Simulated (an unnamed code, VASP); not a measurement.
# C (twisted graphene bilayer, 46.83 deg): VASP beside the unnamed code, part 3 of 3

One calculation is typed for both programs; each brings its own data sets. How far apart do they land? The cell is taken from a series of runs on this material, whose earlier steps may have relaxed, scaled, displaced or heated it; both programs get it as it stands.

VASP 6.6.1 and the unnamed code.

So far. Step 4 (Differences): The largest component of a force difference here is 7 meV/Å. Where the cell holds vacuum, a pressure given here is an average over it and none of the material. Step 7 (Side by side): The forces differ by 3.1 meV/Å r.m.s., which is 5.0 % of the r.m.s. force of 0.062 eV/Å (both taken over all components). Where the cell holds vacuum, a pressure given here is an average over it and none of the material.

## (9) VASP: single point, PBE with D4, pair 3

Level of this step: PBE with D4; plane waves and PAW (C) (VASP).

The same cell, functional, mesh and smearing now go to VASP, with its own data sets.

Contents of INCAR:

```
SYSTEM = C
PREC = Accurate
ENCUT = 520
EDIFF = 1E-06
NELM = 120
ISMEAR = 0
SIGMA = 0.05
LREAL = Auto
ALGO = Normal
GGA = PE
IVDW = 13
NBANDS = 208
LORBIT = 11
LWAVE = .FALSE.
LCHARG = .FALSE.
ISIF = 2
LASPH = .TRUE.
GGA_COMPAT = .FALSE.
KPAR = 2
```

Contents of POSCAR:

```
C
1.0
   10.7229000000      0.0000000000      0.0000000000
   -5.3614500000      9.2863000000      0.0000000000
    0.0000000000      0.0000000000     15.5300000000
C
76
Direct
    0.1754500000      0.7719400000      0.3905400000
    0.1929833333      0.6491266667      0.3906200000
    0.2807033333      0.0350966667      0.3905000000
    0.2982500000      0.9122900000      0.3905600000
    0.1228000000      0.1403500000      0.3904100000
    0.1403500000      0.0175500000      0.3904100000
    0.2280600000      0.4035100000      0.3905400000
    0.2456066667      0.2807033333      0.3905000000
    0.3333333333      0.6666666667      0.3905900000
    0.3508733333      0.5438566667      0.3906200000
    0.4385966667      0.9298233333      0.3905800000
    0.4561433333      0.8070166667      0.3906200000
    0.3859600000      0.2982500000      0.3905600000
    0.4035100000      0.1754500000      0.3905400000
    0.4912266667      0.5614033333      0.3905800000
    0.5087733333      0.4385966667      0.3905800000
    0.5964900000      0.8245500000      0.3905400000
    0.6140400000      0.7017500000      0.3905600000
    0.7017500000      0.0877100000      0.3905600000
    0.7192966667      0.9649033333      0.3905000000
    0.5438566667      0.1929833333      0.3906200000
    0.5614033333      0.0701766667      0.3905800000
    0.6491266667      0.4561433333      0.3906200000
    0.6666666667      0.3333333333      0.3905900000
    0.7543933333      0.7192966667      0.3905000000
    0.7719400000      0.5964900000      0.3905400000
    0.8596500000      0.9824500000      0.3904100000
    0.8772000000      0.8596500000      0.3904100000
    0.8070166667      0.3508733333      0.3906200000
    0.8245500000      0.2280600000      0.3905400000
    0.9122900000      0.6140400000      0.3905600000
    0.9298233333      0.4912266667      0.3905800000
    0.0175500000      0.8772000000      0.3904100000
    0.0350966667      0.7543933333      0.3905000000
    0.9649033333      0.2456066667      0.3905000000
    0.9824500000      0.1228000000      0.3904100000
    0.0701766667      0.5087733333      0.3905800000
    0.0877100000      0.3859600000      0.3905600000
    0.7543933333      0.0350966667      0.6610100000
    0.7719400000      0.1754500000      0.6609700000
    0.8070166667      0.4561433333      0.6608900000
    0.8245500000      0.5964900000      0.6609700000
    0.6491266667      0.1929833333      0.6608900000
    0.6666666667      0.3333333333      0.6609200000
    0.4912266667      0.9298233333      0.6609300000
    0.5087733333      0.0701766667      0.6609300000
    0.7017500000      0.6140400000      0.6609500000
    0.7192966667      0.7543933333      0.6610100000
    0.5438566667      0.3508733333      0.6608900000
    0.5614033333      0.4912266667      0.6609300000
    0.3859600000      0.0877100000      0.6609500000
    0.4035100000      0.2280600000      0.6609700000
    0.5964900000      0.7719400000      0.6609700000
    0.6140400000      0.9122900000      0.6609500000
    0.4385966667      0.5087733333      0.6609300000
    0.4561433333      0.6491266667      0.6608900000
    0.2807033333      0.2456066667      0.6610100000
    0.2982500000      0.3859600000      0.6609500000
    0.1228000000      0.9824500000      0.6611000000
    0.1403500000      0.1228000000      0.6611000000
    0.3333333333      0.6666666667      0.6609200000
    0.3508733333      0.8070166667      0.6608900000
    0.1754500000      0.4035100000      0.6609700000
    0.1929833333      0.5438566667      0.6608900000
    0.0175500000      0.1403500000      0.6611000000
    0.0350966667      0.2807033333      0.6610100000
    0.8596500000      0.8772000000      0.6611000000
    0.8772000000      0.0175500000      0.6611000000
    0.2280600000      0.8245500000      0.6609700000
    0.2456066667      0.9649033333      0.6610100000
    0.0701766667      0.5614033333      0.6609300000
    0.0877100000      0.7017500000      0.6609500000
    0.9122900000      0.2982500000      0.6609500000
    0.9298233333      0.4385966667      0.6609300000
    0.9649033333      0.7192966667      0.6610100000
    0.9824500000      0.8596500000      0.6611000000
```

Contents of KPOINTS:

```
Automatic mesh
0
Gamma
3 3 1
0 0 0
```

PAW data sets: C (PBE family, release 64).

Run with:

```
$ mpirun -np 8 vasp_std
```

What it wrote:

```text
[... set-up lines as in an earlier step ...]
 entering main loop
       N       E                     dE             d eps       ncg     rms          rms(c)
DAV:   1     0.225661207028E+04    0.22566E+04   -0.13404E+05  1272   0.123E+03
DAV:   2    -0.425277093858E+03   -0.26819E+04   -0.25624E+04  1752   0.299E+02
DAV:   3    -0.740104587026E+03   -0.31483E+03   -0.31230E+03  1480   0.103E+02
DAV:   4    -0.749609670903E+03   -0.95051E+01   -0.94723E+01  1608   0.207E+01
[...]
DAV:  17    -0.700969461337E+03   -0.44505E-04   -0.29880E-06  1136   0.285E-03    0.190E-03
DAV:  18    -0.700969463752E+03   -0.24151E-05   -0.26771E-07   864   0.104E-03    0.384E-04
DAV:  19    -0.700969463861E+03   -0.10934E-06   -0.65808E-08   944   0.589E-04
   1 F= -.71024681E+03 E0= -.71023427E+03  d E =-.250751E-01
```

From OUTCAR (step 9):

```text
  FREE ENERGIE OF THE ION-ELECTRON SYSTEM (eV)
  ---------------------------------------------------
  free  energy   TOTEN  =      -710.2468122685 eV

  energy  without entropy=     -710.2217371762  energy(sigma->0) =     -710.23427472

[... 1 part as in an earlier step ...]
```

## (10) Side by side

The largest component of a force difference here is 7 meV/Å. Where the cell holds vacuum, a pressure given here is an average over it and none of the material.

## (11) What came out

```
r.m.s. force difference (single point, PBE with D4, pair 1) : 2.4 meV/Å
r.m.s. force difference (single point, PBE with D4, pair 2) : 3.1 meV/Å
r.m.s. force difference (single point, PBE with D4, pair 3) : 3.4 meV/Å
```

The r.m.s. force difference is 3.4 meV/Å (single point, PBE with D4, pair 3), within the 12 meV/Å picked in this series as the mark of a large difference. 1 further pair of this series is not shown here. Such differences can come from data sets, numerical settings and the points named under the comparisons, not from the functional's error against experiment.

[Lines on the potential files, build, host, timing and source positions are cut from VASP's logs without a mark.]

[Logs are printed without paths, hosts, clocks, repeated set-up lines and the standing remarks that a program may print on its own settings, such as how far it seeks lower states.]

[Hosts, paths, dates, database ids (printed as entryN), source tags and the programs' standing remarks are cut or masked in the printed files.]

[VASP runs that did not converge can be left out without a line of their own.]
